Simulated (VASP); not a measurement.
Na₂S (antifluorite):

```xyz
3
Lattice="0.0000 3.2700 3.2700 3.2700 0.0000 3.2700 3.2700 3.2700 0.0000" Properties=species:S:1:pos:R:3 pbc="T T T"
Na     1.6350     1.6350     1.6350
Na     4.9050     4.9050     4.9050
S      0.0000     0.0000     0.0000
```

The lowest empty band near Γ, direction [110], from PBE with spin-orbit coupling in VASP (PAW); its two spin partners are averaged. The gap over the points computed is 2.46 eV, and the next band on that side lies 5.25 eV away at the edge.

Settings: 400 eV cut-off, 7×7×7 Γ-centred mesh, Gaussian smearing of 0.050 eV, potentials Na_pv S.

```tsv
distance from the edge in k (1/Å)	distance in energy (meV)
0.018	4.3
0.025	8.2
0.035	16.1
0.050	32.7
0.070	63.3
```

Task: Fit E(1 + αE) = ħ²k²/2m* (ħ²/2m0 = 3.810 eV Å²) and predict the row at 0.095 1/Å.

Result: Least squares on the energies gives the electron mass m* = 0.288 m0 and α = 0.38 per eV, and so 114.4 meV. The run gave 114.5 meV, +0.1 meV from the fit.

Left out are points under 3 meV from the edge, since the levels carry 0.1 meV, and points farther than half the way to the next band.

The compound is Na2S in the antifluorite structure. The cell was not relaxed at this level.
